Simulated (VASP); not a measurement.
# CaHI (P4/nmm) in VASP: single point with r2SCAN

Aim: the single point of CaHI with r2SCAN.

Everything below comes from runs of VASP 6.6.1. Logs are shortened: lines on timing, memory, paths and dates and some standing lists are left out, and cuts for length are marked.

**1. The structure**

Symmetry: P4/nmm, No. 129, tetragonal system. Conventional cell: a = 4.065 Å, b = 4.065 Å, c = 8.335 Å, α = 90.00°, β = 90.00°, γ = 90.00°. Ca (site symmetry 4mm) has 4 H at 2.34 Å as nearest neighbours. Around H (site symmetry -4m2) lie 4 Ca at 2.34 Å. I (site symmetry 4mm) is surrounded by 4 Ca at 3.28 Å and 4 H at 3.42 Å.

The cell was built by a generator and needn't be a form met in nature.

**2. Single point, r2SCAN**

Input file POSCAR:

```
CaHI
1.0
    4.0650030000      0.0000000000      0.0000000000
    0.0000000000      4.0650030000      0.0000000000
    0.0000000000      0.0000000000      8.3354690000
Ca H I
2 2 2
Direct
    0.0000000000      0.5000000000      0.1400000000
    0.5000000000      0.0000000000      0.8600000000
    0.0000000000      0.0000000000      0.0000000000
    0.5000000000      0.5000000000      0.0000000000
    0.0000000000      0.5000000000      0.6700000000
    0.5000000000      0.0000000000      0.3300000000
```

Input file INCAR.step1:

```
SYSTEM = CaHI
  PREC = Accurate
  ENCUT = 520
  ISMEAR = 0
  SIGMA = 0.015
  LREAL = .False.
  LASPH = .True.
  NELM = 60
  NBANDS = 27
  GGA = PE
  ALGO = Normal
  EDIFF = 1E-4
  LWAVE = .True.
  LCHARG = .False.
```

Input file INCAR.step2:

```
SYSTEM = CaHI
  PREC = Accurate
  ENCUT = 520
  EDIFF = 1E-6
  ISMEAR = 0
  SIGMA = 0.015
  LREAL = .False.
  LASPH = .True.
  NELM = 60
  ALGO = Normal
  ISIF = 2
  LWAVE = .False.
  LCHARG = .True.
  METAGGA = R2SCAN
  LMIXTAU = .True.
  LELF = .True.
  LVHAR = .True.
  NBANDS = 27
  ISTART = 1
```

Input file KPOINTS:

```
Automatic mesh
0
Gamma
  6 6 3
  0 0 0
```

Potentials or basis: VASP PAW PBE potentials, release 64 (Ca_sv, H, I).

Run with:

```
$ cat potpaw_PBE.64/Ca_sv/POTCAR potpaw_PBE.64/H/POTCAR potpaw_PBE.64/I/POTCAR > POTCAR
$ cp INCAR.step1 INCAR
$ mpirun -np 1 vasp_std > vasp.out
$ cp INCAR.step2 INCAR
$ mpirun -np 1 vasp_std > vasp.out
```

OUTCAR:

```text
SYSTEM = CaHI
   PREC = Accurate
   ENCUT = 520
   EDIFF = 1E-6
   ISMEAR = 0
   LREAL = .False.
   LASPH = .True.
   NELM = 60
   ISIF = 2
   METAGGA = R2SCAN
   ISTART = 1

 ion  position               nearest neighbor table
   1  0.000  0.500  0.140-   6 3.28   6 3.28   6 3.28   6 3.28
   2  0.500  0.000  0.860-   5 3.28   5 3.28   5 3.28   5 3.28
   3  0.000  0.000  0.000-
   4  0.500  0.500  0.000-
   5  0.000  0.500  0.670-   2 3.28   2 3.28   2 3.28   2 3.28
   6  0.500  0.000  0.330-   1 3.28   1 3.28   1 3.28   1 3.28

  LATTYP: Found a simple tetragonal cell.
 ALAT       =     4.0650030000
 C/A-ratio  =     2.0505443661

  Lattice vectors:

 A1 = (   4.0650030000,   0.0000000000,   0.0000000000)
 A2 = (   0.0000000000,   4.0650030000,   0.0000000000)
 A3 = (   0.0000000000,   0.0000000000,   8.3354690000)

Analysis of symmetry for initial positions (statically):
=====================================================================
 Subroutine PRICEL returns:
 Original cell was already a primitive cell.

 Routine SETGRP: Setting up the symmetry group for a
 simple tetragonal supercell.

 Subroutine GETGRP returns: Found 16 space group operations
 (whereof  8 operations were pure point group operations)
 out of a pool of 16 trial point group operations.

The static configuration has the point symmetry D_2d.
 The point group associated with its full space group is D_4h.

Analysis of symmetry for dynamics (positions and initial velocities):
=====================================================================
 Subroutine PRICEL returns:
 Original cell was already a primitive cell.

 Routine SETGRP: Setting up the symmetry group for a
 simple tetragonal supercell.

 Subroutine GETGRP returns: Found 16 space group operations
 (whereof  8 operations were pure point group operations)
 out of a pool of 16 trial point group operations.

The dynamic configuration has the point symmetry D_2d.
 The point group associated with its full space group is D_4h.

 Subroutine INISYM returns: Found 16 space group operations
 (whereof  8 operations are pure point group operations),
 and found     1 'primitive' translations

----------------------------------------------------------------------------------------

                                     Primitive cell

  volume of cell :     137.7374

  direct lattice vectors                    reciprocal lattice vectors
     4.065003000  0.000000000  0.000000000     0.246002278  0.000000000  0.000000000
     0.000000000  4.065003000  0.000000000     0.000000000  0.246002278  0.000000000
     0.000000000  0.000000000  8.335469000     0.000000000  0.000000000  0.119969254

  length of vectors
     4.065003000  4.065003000  8.335469000     0.246002278  0.246002278  0.119969254

  position of ions in fractional coordinates (direct lattice)
     0.000000000  0.500000000  0.140000000
     0.500000000  0.000000000  0.860000000
     0.000000000  0.000000000  0.000000000
     0.500000000  0.500000000  0.000000000
     0.000000000  0.500000000  0.670000000
     0.500000000  0.000000000  0.330000000

  ion indices of the primitive-cell ions
   primitive index   ion index
                 1           1
                 2           2
                 3           3
                 4           4
                 5           5
                 6           6

----------------------------------------------------------------------------------------

 KPOINTS: Automatic mesh

Automatic generation of k-mesh.
 Grid dimensions read from file:
 generate k-points for:    6    6    3

 Generating k-lattice:

  Cartesian coordinates                     Fractional coordinates (reciprocal lattice)
     0.041000380  0.000000000  0.000000000     0.166666667  0.000000000  0.000000000
     0.000000000  0.041000380  0.000000000     0.000000000  0.166666667  0.000000000
     0.000000000  0.000000000  0.039989751     0.000000000  0.000000000  0.333333333

  Length of vectors
     0.041000380  0.041000380  0.039989751

  Shift w.r.t. Gamma in fractional coordinates (k-lattice)
     0.000000000  0.000000000  0.000000000

 Subroutine IBZKPT returns following result:
 ===========================================

 Found     20 irreducible k-points:

 Following reciprocal coordinates:
            Coordinates               Weight
  0.000000  0.000000  0.000000      1.000000
  0.166667  0.000000  0.000000      4.000000
  0.333333  0.000000  0.000000      4.000000
  0.500000  0.000000  0.000000      2.000000
  0.166667  0.166667  0.000000      4.000000
  0.333333  0.166667  0.000000      8.000000
[... 12 lines left out ...]
  0.500000  0.333333  0.333333      8.000000
  0.500000  0.500000  0.333333      2.000000
   k-points           NKPTS =     20   k-points in BZ     NKDIM =     20   number of bands    NBANDS=     27
   number of dos      NEDOS =    301   number of ions     NIONS =      6
   total plane-waves  NPLWV =  57600
   dimension x,y,z NGX =    30 NGY =   30 NGZ =   64
   dimension x,y,z NGXF=    60 NGYF=   60 NGZF=  128
   ions per type =               2   2   2
   NGX,Y,Z   is equivalent  to a cutoff of  12.27, 12.27, 12.76 a.u.
   NGXF,Y,Z  is equivalent  to a cutoff of  24.54, 24.54, 25.53 a.u.
 SYSTEM =  CaHI
   PREC   = accura    normal or accurate (medium, high low for compatibility)
   ISTART =      1    job   : 0-new  1-cont  2-samecut
   ICHARG =      0    charge: 1-file 2-atom 10-const
   ISPIN  =      1    spin polarized calculation?
   LNONCOLLINEAR =      F non collinear calculations
   LSORBIT =      F    spin-orbit coupling
   LASPH  =      T    aspherical Exc in radial PAW
   ENCUT  =  520.0 eV  38.22 Ry    6.18 a.u.   7.56  7.56 15.50*2*pi/ulx,y,z
   NELM   =     60;   NELMIN=  2; NELMDL=  0     # of ELM steps
   EDIFF  = 0.1E-05   stopping-criterion for ELM
   LREAL  =      F    real-space projection
   EDIFFG = 0.1E-04   stopping-criterion for IOM
   NSW    =      0    number of steps for IOM
   IBRION =     -1    ionic relax: 0-MD 1-quasi-New 2-CG
   NFREE  =      0    steps in history (QN), initial steepest desc. (CG)
   ISIF   =      2    stress and relaxation
   ISYM   =      2    0-nonsym 1-usesym 2-fastsym
   POTIM  = 0.5000    time-step for ionic-motion
   TEBEG  =    0.0;   TEEND  =   0.0 temperature during run
   PSTRESS=    0.0 pullay stress
   NELECT =      36.0000    total number of electrons
   NUPDOWN=      -1.0000    fix difference up-down
   EMIN   =  10.00;   EMAX   =-10.00  energy-range for DOS
   EFERMI =   0.00;   METHOD = LEGACY
   ISMEAR =     0;   SIGMA  =   0.01  broadening in eV -4-tet -1-fermi 0-gaus
   EFERMI_NEDOS =   21; number of points for ismear=-14 and -15
   IALGO  =     38    algorithm
   IMIX   =      4    mixing-type and parameters
     AMIX     =   0.40;   BMIX     =  1.00
     AMIX_MAG =   1.60;   BMIX_MAG =  1.00
  volume/ion in A,a.u.               =      22.96       154.92
  Fermi-wavevector in a.u.,A,eV,Ry     =   1.046707  1.977989 14.906478  1.095595
  Thomas-Fermi vector in A             =   2.181556
   LORBIT       =      0    0 simple, 1 ext, 2 COOP (PROOUT), +10 PAW based schemes
   METAGGA = R2SCAN    functional components
   LHFCALC =     F    Hartree Fock is set to
   AEXX    =    0.0000 exact exchange contribution
   IVDW    =     0    specifies the selected vdW correction
   LEPSILON=     F    determine dielectric tensor
   LRPA    =     F    only Hartree local field effects (RPA)
 non-spin polarized calculation
 Gauss-broadening in eV      SIGMA  =   0.01
  energy-cutoff  :      520.00
  volume of cell :      137.74
 maximum number of plane-waves:      3733
   NGX = 15   NGY = 15   NGZ = 31

 number of electron      36.0000002 magnetization

 Free energy of the ion-electron system (eV)
  ---------------------------------------------------
  ext. energy  EPLUGINS =         0.00000000
  ---------------------------------------------------
  free energy    TOTEN  =       -77.72540005 eV

  energy without entropy =      -77.72540005  energy(sigma->0) =      -77.72540005

 E-fermi :   2.5039     XC(G=0):  -9.2194

 val. band max:        2.4254759509   @ k =   0.0000   0.0000   0.3333
 cond. band min:       5.9781096248   @ k =   0.5000   0.5000   0.0000
 fundamental gap:      3.5526336739
 Fermi energy:         2.5038539672

 k-point     1 :       0.0000    0.0000    0.0000
  band No.  band energies     occupation
      1     -38.8730      2.00000
      2     -38.8531      2.00000
      3     -19.0949      2.00000
      4     -18.9974      2.00000
      5     -18.9775      2.00000
      6     -18.9775      2.00000
[... 19 lines left out ...]
     26       8.6056      0.00000
     27       8.8066      0.00000

 k-point     2 :       0.1667    0.0000    0.0000
  band No.  band energies     occupation
      1     -38.8708      2.00000
      2     -38.8536      2.00000
      3     -19.0909      2.00000
      4     -19.0243      2.00000
      5     -18.9721      2.00000
      6     -18.9679      2.00000
[... 19 lines left out ...]
     26       8.8961      0.00000
     27       8.9430      0.00000

 k-point     3 :       0.3333    0.0000    0.0000
  band No.  band energies     occupation
      1     -38.8656      2.00000
      2     -38.8556      2.00000
      3     -19.0858      2.00000
      4     -19.0624      2.00000
      5     -18.9663      2.00000
      6     -18.9628      2.00000
[... 19 lines left out ...]
     26       8.6946      0.00000
     27       9.2181      0.00000

 k-point     4 :       0.5000    0.0000    0.0000
  band No.  band energies     occupation
      1     -38.8598      2.00000
      2     -38.8598      2.00000
      3     -19.0829      2.00000
      4     -19.0829      2.00000
      5     -18.9704      2.00000
      6     -18.9704      2.00000
[... 19 lines left out ...]
     26       8.9042      0.00000
     27       9.0488      0.00000
[... 396 lines left out ...]
      4     -19.0387      2.00000
      5     -19.0332      2.00000
      6     -18.9978      2.00000
[... 19 lines left out ...]
     26       9.2511      0.00000
     27       9.2727      0.00000

 k-point    19 :       0.5000    0.3333    0.3333
  band No.  band energies     occupation
      1     -38.8575      2.00000
      2     -38.8575      2.00000
      3     -19.0626      2.00000
      4     -19.0626      2.00000
      5     -19.0157      2.00000
      6     -19.0157      2.00000
[... 19 lines left out ...]
     26       9.0570      0.00000
     27       9.2306      0.00000

 k-point    20 :       0.5000    0.5000    0.3333
  band No.  band energies     occupation
      1     -38.8567      2.00000
      2     -38.8567      2.00000
      3     -19.0589      2.00000
      4     -19.0589      2.00000
      5     -19.0258      2.00000
      6     -19.0258      2.00000
[... 19 lines left out ...]
     26       9.1702      0.00000
     27       9.2091      0.00000

------------------------ aborting loop because EDIFF is reached ----------------------------------------

  FORCE on cell =-STRESS in cart. coord.  units (eV):
  Direction    XX          YY          ZZ          XY          YZ          ZX
  --------------------------------------------------------------------------------------
  -------------------------------------------------------------------------------------
  Total       -0.0175279     -0.0175279      0.9812115      0.0000000      0.0000000      0.0000000
  in kB       -0.2038871     -0.2038871     11.4135677      0.0000000      0.0000000      0.0000000
  external PRESSURE =       3.6685978 kB  Pullay stress =       0.0000000 kB

 VOLUME and BASIS-vectors are now :
 -----------------------------------------------------------------------------
  energy-cutoff  :      520.00
  volume of cell :      137.74
      direct lattice vectors                 reciprocal lattice vectors
     4.065003000  0.000000000  0.000000000     0.246002278  0.000000000  0.000000000
     0.000000000  4.065003000  0.000000000     0.000000000  0.246002278  0.000000000
     0.000000000  0.000000000  8.335469000     0.000000000  0.000000000  0.119969254

 POSITION                                       TOTAL-FORCE (eV/Angst)
 -----------------------------------------------------------------------------------
      0.00000      2.03250      1.16697        -0.000000      0.000000      0.169728
      2.03250      0.00000      7.16850         0.000000      0.000000     -0.169728
      0.00000      0.00000      0.00000        -0.000000      0.000000      0.000000
      2.03250      2.03250      0.00000        -0.000000     -0.000000      0.000000
      0.00000      2.03250      5.58476        -0.000000     -0.000000      0.292999
      2.03250      0.00000      2.75070         0.000000      0.000000     -0.292999
 -----------------------------------------------------------------------------------
    total drift:                                0.000000      0.000000     -0.000000

  FREE ENERGIE OF THE ION-ELECTRON SYSTEM (eV)
  ---------------------------------------------------
  free  energy   TOTEN  =       -77.7254000546 eV

  energy  without entropy=      -77.7254000546  energy(sigma->0) =      -77.72540005
```

Run time: 3.7 min. Hardware: 1 thread of AMD EPYC 7R13 (Zen 3), shared host; peak memory 0.25 GiB.

What came out:

* Free energy: -77.7254 eV
* Pressure: 0.4 GPa
* Largest force: 0.293 eV/Å
* Band gap on the k mesh: 3.55 eV, indirect (least direct gap 3.98 eV)

Forces in eV/Å, atoms in the order of the input:
```
Ca   0.000  0.000  0.170
Ca   0.000  0.000 -0.170
H    0.000  0.000  0.000
H    0.000  0.000  0.000
I    0.000  0.000  0.293
I    0.000  0.000 -0.293
```

Levels at points of the mesh, in eV from the valence-band top:
| k point | band 15 | band 16 | band 17 | band 18 | band 19 | band 20 | band 21 | band 22 |
| --- | --- | --- | --- | --- | --- | --- | --- | --- |
| (0.00, 0.00, 0.00) | -0.93 | -0.93 | -0.38 | -0.38 | 4.01 | 4.07 | 4.89 | 4.89 |
| (0.50, 0.00, 0.00) | -0.50 | -0.50 | -0.43 | -0.43 | 4.33 | 4.33 | 4.85 | 4.85 |
| (0.50, 0.50, 0.00) | -1.79 | -1.79 | -1.48 | -1.48 | 3.55 | 3.55 | 6.21 | 6.21 |

Caveat: the PAW data sets were made with another functional, which shifts forces and pressure a little; spin-orbit coupling is left out, which moves the levels of the heavy elements; an odd mesh through Γ misses points on the zone boundary, where band edges often lie. r2SCAN opens gaps a little over a GGA but as a rule still falls short of measured ones.
